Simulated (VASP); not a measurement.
# MgTi3O4 (Pm-3m) in VASP: a series of runs, part 2 of 3

VASP 6.6.1. The steps go on from the part before.

### 3 Relaxation of cell and atoms, PBE

This run uses another cell than the first one, of 11.39 Å³/atom, 1.089 times its volume.

File INCAR:

```
PREC = Normal
ENCUT = 520
EDIFF = 1E-4
ISMEAR = 0
SIGMA = 0.15
LREAL = F
LASPH = T
NELM = 60
ALGO = Fast
ISIF = 3
LWAVE = F
LCHARG = F
GGA = PE
IBRION = 2
NSW = 24
EDIFFG = -0.08
```

File KPOINTS:

```
regular mesh
0
Gamma
  3 3 3
```

File POSCAR:

```
MgTi3O4
1.0
    4.5000000000      0.0000000000      0.0000000000
    0.0000000000      4.5000000000      0.0000000000
    0.0000000000      0.0000000000      4.5000000000
Mg Ti O
1 3 4
Direct
    0.0000000000      0.0000000000      0.0000000000
    0.5000000000      0.0000000000      0.5000000000
    0.5000000000      0.5000000000      0.0000000000
    0.0000000000      0.5000000000      0.5000000000
    0.5000000000      0.0000000000      0.0000000000
    0.0000000000      0.5000000000      0.0000000000
    0.0000000000      0.0000000000      0.5000000000
    0.5000000000      0.5000000000      0.5000000000
```

Potentials or basis: VASP PAW PBE potentials, release 64 (Mg, Ti_sv, O).

On the command line:

```bash
> cat potpaw_PBE.64/Mg/POTCAR potpaw_PBE.64/Ti_sv/POTCAR potpaw_PBE.64/O/POTCAR > POTCAR
> mpirun -np 1 vasp_std > vasp.out
```

OUTCAR:

```text
PREC = Normal
   ENCUT = 520
   EDIFF = 1E-4
   ISMEAR = 0
   LREAL = F
   LASPH = T
   NELM = 60
   ISIF = 3
   GGA = PE
   IBRION = 2
   NSW = 24
   EDIFFG = -0.08

 ion  position               nearest neighbor table
   1  0.000  0.000  0.000-   5 2.25   6 2.25   7 2.25   7 2.25   6 2.25   5 2.25   2 3.18   4 3.18
                             2 3.18   3 3.18   4 3.18   3 3.18   4 3.18   2 3.18   3 3.18   4 3.18
   2  0.500  0.000  0.500-   5 2.25   7 2.25   8 2.25   5 2.25   8 2.25   7 2.25   1 3.18   1 3.18
                             1 3.18   1 3.18
   3  0.500  0.500  0.000-   5 2.25   6 2.25   8 2.25   8 2.25   5 2.25   6 2.25   1 3.18   1 3.18
                             1 3.18   1 3.18
   4  0.000  0.500  0.500-   6 2.25   7 2.25   8 2.25   6 2.25   7 2.25   8 2.25   1 3.18   1 3.18
                             1 3.18   1 3.18
   5  0.500  0.000  0.000-   1 2.25   2 2.25   3 2.25   2 2.25   3 2.25   1 2.25
   6  0.000  0.500  0.000-   1 2.25   3 2.25   4 2.25   4 2.25   1 2.25   3 2.25
   7  0.000  0.000  0.500-   1 2.25   2 2.25   4 2.25   1 2.25   4 2.25   2 2.25
   8  0.500  0.500  0.500-   2 2.25   3 2.25   4 2.25   3 2.25   2 2.25   4 2.25

  LATTYP: Found a simple cubic cell.
 ALAT       =     4.5000000000

  Lattice vectors:

 A1 = (   4.5000000000,   0.0000000000,   0.0000000000)
 A2 = (   0.0000000000,   4.5000000000,   0.0000000000)
 A3 = (   0.0000000000,   0.0000000000,   4.5000000000)

Analysis of symmetry for initial positions (statically):
=====================================================================
 Subroutine PRICEL returns:
 Original cell was already a primitive cell.

 Routine SETGRP: Setting up the symmetry group for a
 simple cubic supercell.

 Subroutine GETGRP returns: Found 48 space group operations
 (whereof 48 operations were pure point group operations)
 out of a pool of 48 trial point group operations.

The static configuration has the point symmetry O_h .

Analysis of symmetry for dynamics (positions and initial velocities):
=====================================================================
 Subroutine PRICEL returns:
 Original cell was already a primitive cell.

 Routine SETGRP: Setting up the symmetry group for a
 simple cubic supercell.

 Subroutine GETGRP returns: Found 48 space group operations
 (whereof 48 operations were pure point group operations)
 out of a pool of 48 trial point group operations.

The dynamic configuration has the point symmetry O_h .

 Subroutine INISYM returns: Found 48 space group operations
 (whereof 48 operations are pure point group operations),
 and found     1 'primitive' translations

----------------------------------------------------------------------------------------

                                     Primitive cell

  volume of cell :      91.1250

  direct lattice vectors                    reciprocal lattice vectors
     4.500000000  0.000000000  0.000000000     0.222222222  0.000000000  0.000000000
     0.000000000  4.500000000  0.000000000     0.000000000  0.222222222  0.000000000
     0.000000000  0.000000000  4.500000000     0.000000000  0.000000000  0.222222222

  length of vectors
     4.500000000  4.500000000  4.500000000     0.222222222  0.222222222  0.222222222

  position of ions in fractional coordinates (direct lattice)
     0.000000000  0.000000000  0.000000000
     0.500000000  0.000000000  0.500000000
     0.500000000  0.500000000  0.000000000
     0.000000000  0.500000000  0.500000000
     0.500000000  0.000000000  0.000000000
     0.000000000  0.500000000  0.000000000
     0.000000000  0.000000000  0.500000000
     0.500000000  0.500000000  0.500000000

  ion indices of the primitive-cell ions
   primitive index   ion index
                 1           1
                 2           2
                 3           3
                 4           4
                 5           5
                 6           6
                 7           7
                 8           8

----------------------------------------------------------------------------------------

 KPOINTS: regular mesh

Automatic generation of k-mesh.
 Grid dimensions read from file:
 generate k-points for:    3    3    3

 Generating k-lattice:

  Cartesian coordinates                     Fractional coordinates (reciprocal lattice)
     0.074074074  0.000000000  0.000000000     0.333333333  0.000000000  0.000000000
     0.000000000  0.074074074  0.000000000     0.000000000  0.333333333  0.000000000
     0.000000000  0.000000000  0.074074074     0.000000000  0.000000000  0.333333333

  Length of vectors
     0.074074074  0.074074074  0.074074074

  Shift w.r.t. Gamma in fractional coordinates (k-lattice)
     0.000000000  0.000000000  0.000000000

 Subroutine IBZKPT returns following result:
 ===========================================

 Found      4 irreducible k-points:

 Following reciprocal coordinates:
            Coordinates               Weight
  0.000000  0.000000  0.000000      1.000000
  0.333333  0.000000  0.000000      6.000000
  0.333333  0.333333  0.000000     12.000000
  0.333333  0.333333  0.333333      8.000000
   k-points           NKPTS =      4   k-points in BZ     NKDIM =      4   number of bands    NBANDS=     37
   number of dos      NEDOS =    301   number of ions     NIONS =      8
   total plane-waves  NPLWV =  21952
   dimension x,y,z NGX =    28 NGY =   28 NGZ =   28
   dimension x,y,z NGXF=    56 NGYF=   56 NGZF=   56
   ions per type =               1   3   4
   NGX,Y,Z   is equivalent  to a cutoff of  10.34, 10.34, 10.34 a.u.
   NGXF,Y,Z  is equivalent  to a cutoff of  20.69, 20.69, 20.69 a.u.
 SYSTEM =  unknown system
   PREC   = normal    normal or accurate (medium, high low for compatibility)
   ISTART =      0    job   : 0-new  1-cont  2-samecut
   ICHARG =      2    charge: 1-file 2-atom 10-const
   ISPIN  =      1    spin polarized calculation?
   LNONCOLLINEAR =      F non collinear calculations
   LSORBIT =      F    spin-orbit coupling
   LASPH  =      T    aspherical Exc in radial PAW
   ENCUT  =  520.0 eV  38.22 Ry    6.18 a.u.   8.37  8.37  8.37*2*pi/ulx,y,z
   NELM   =     60;   NELMIN=  2; NELMDL= -5     # of ELM steps
   EDIFF  = 0.1E-03   stopping-criterion for ELM
   LREAL  =      F    real-space projection
   EDIFFG = -.8E-01   stopping-criterion for IOM
   NSW    =     24    number of steps for IOM
   IBRION =      2    ionic relax: 0-MD 1-quasi-New 2-CG
   NFREE  =      1    steps in history (QN), initial steepest desc. (CG)
   ISIF   =      3    stress and relaxation
   ISYM   =      2    0-nonsym 1-usesym 2-fastsym
   POTIM  = 0.5000    time-step for ionic-motion
   TEBEG  =    0.0;   TEEND  =   0.0 temperature during run
   PSTRESS=    0.0 pullay stress
   NELECT =      62.0000    total number of electrons
   NUPDOWN=      -1.0000    fix difference up-down
   EMIN   =  10.00;   EMAX   =-10.00  energy-range for DOS
   EFERMI =   0.00;   METHOD = LEGACY
   ISMEAR =     0;   SIGMA  =   0.15  broadening in eV -4-tet -1-fermi 0-gaus
   EFERMI_NEDOS =   21; number of points for ismear=-14 and -15
   IALGO  =     68    algorithm
   IMIX   =      4    mixing-type and parameters
     AMIX     =   0.40;   BMIX     =  1.00
     AMIX_MAG =   1.60;   BMIX_MAG =  1.00
  volume/ion in A,a.u.               =      11.39        76.87
  Fermi-wavevector in a.u.,A,eV,Ry     =   1.439880  2.720978 28.208328  2.073254
  Thomas-Fermi vector in A             =   2.558686
   LORBIT       =      0    0 simple, 1 ext, 2 COOP (PROOUT), +10 PAW based schemes
   GGA     = PE    functional components
   LHFCALC =     F    Hartree Fock is set to
   AEXX    =    0.0000 exact exchange contribution
   IVDW    =     0    specifies the selected vdW correction
   LEPSILON=     F    determine dielectric tensor
   LRPA    =     F    only Hartree local field effects (RPA)
 conjugate gradient relaxation of ions
 non-spin polarized calculation
 RMM-DIIS sequential band-by-band and
 Gauss-broadening in eV      SIGMA  =   0.15
  energy-cutoff  :      520.00
  volume of cell :       91.12
 maximum number of plane-waves:      2517
   NGX = 17   NGY = 17   NGZ = 17

--------------------------------------- Ionic step        1  -------------------------------------------

 number of electron      61.9999951 magnetization

 Free energy of the ion-electron system (eV)
  ---------------------------------------------------
  ext. energy  EPLUGINS =         0.00000000
  ---------------------------------------------------
  free energy    TOTEN  =       -62.18914524 eV

  energy without entropy =      -62.06352002  energy(sigma->0) =      -62.12633263

 E-fermi :   8.9787     XC(G=0): -11.5090

 val. band max:        8.9362884376   @ k =   0.0000   0.0000   0.0000
 cond. band min:       9.0024823998   @ k =   0.3333   0.3333   0.3333
 fundamental gap:      0.0661939622
 Fermi energy:         8.9787094708

 k-point     1 :       0.0000    0.0000    0.0000
  band No.  band energies     occupation
      1     -49.0851      2.00000
      2     -49.0403      2.00000
      3     -49.0403      2.00000
      4     -25.4686      2.00000
      5     -25.4686      2.00000
      6     -25.4686      2.00000
[... 230 lines left out ...]
  energy  without entropy=      -62.6252682847  energy(sigma->0) =      -62.68128674

--------------------------------------- Ionic step        3  -------------------------------------------

 number of electron      62.0000101 magnetization

 Free energy of the ion-electron system (eV)
  ---------------------------------------------------
  ext. energy  EPLUGINS =         0.00000000
  ---------------------------------------------------
  free energy    TOTEN  =       -62.99788600 eV

  energy without entropy =      -62.87822228  energy(sigma->0) =      -62.93805414

 E-fermi :  10.6896     XC(G=0): -12.2319

 val. band max:       10.6364173873   @ k =   0.3333   0.3333   0.3333
 cond. band min:      10.6969109061   @ k =   0.0000   0.0000   0.0000
 fundamental gap:      0.0604935188
 Fermi energy:        10.6896464237

 k-point     1 :       0.0000    0.0000    0.0000
  band No.  band energies     occupation
      1     -47.2727      2.00000
      2     -47.1881      2.00000
      3     -47.1881      2.00000
      4     -23.7538      2.00000
      5     -23.7538      2.00000
      6     -23.7538      2.00000
[... 184 lines left out ...]
  FREE ENERGIE OF THE ION-ELECTRON SYSTEM (eV)
  ---------------------------------------------------
  free  energy   TOTEN  =       -62.9978860009 eV

  energy  without entropy=      -62.8782222849  energy(sigma->0) =      -62.93805414

 reached required accuracy - stopping structural energy minimisation
```

Wall time 46 s (1 thread of Intel Xeon Platinum 8488C (Sapphire Rapids), shared host); peak memory 0.16 GiB.

Results:

| Item | Value |
| --- | --- |
| Free energy | -62.9979 eV |
| Relaxed volume | 9.93 Å³/atom |
| Relaxed cell | a = 4.299 Å, b = 4.299 Å, c = 4.299 Å, α = 90.00°, β = 90.00°, γ = 90.00° |
| Space group after relaxing (to 0.05 Å) | Pm-3m (No. 221) |
| Energy gained by relaxing | 101.1 meV/atom |
| Ionic steps | 3 |
| Pressure after relaxing | -0.5 GPa |
| Band gap on the k mesh | none (metal or under the smearing width) |

The path:
```
step  energy change (eV)  largest force (eV/Å)  pressure (GPa)  volume (Å³)
   1              0.0000                0.0000          -19.81        91.12
   2             -0.5482                0.0000           16.11        73.79
   3             -0.8087                0.0000           -0.48        79.44
```

Final structure:
```
Mg Ti O
1.0
     4.29876    0.00000    0.00000
     0.00000    4.29876    0.00000
     0.00000    0.00000    4.29876
Mg Ti O
1 3 4
Direct
  0.00000 0.00000 0.00000
  0.50000 0.00000 0.50000
  0.50000 0.50000 0.00000
  0.00000 0.50000 0.50000
  0.50000 0.00000 0.00000
  0.00000 0.50000 0.00000
  0.00000 0.00000 0.50000
  0.50000 0.50000 0.50000
```

Levels at points of the mesh, in eV from the Fermi level:
```csv
k point,band 29,band 30,band 31,band 32,band 33,band 34
"(0.00, 0.00, 0.00)",-2.75,-2.75,-2.75,-0.12,-0.12,-0.12
```

Caveat: the k mesh is coarse (spacing up to 0.47 Å⁻¹), so the values aren't converged; semilocal functionals often make such compounds metallic where correlation or magnetic order opens a gap, which also shifts bond lengths; the relaxation stopped at a loose force limit of 0.08 eV/Å, so its end isn't a converged minimum.

(Part 2 of 3 ends here.)
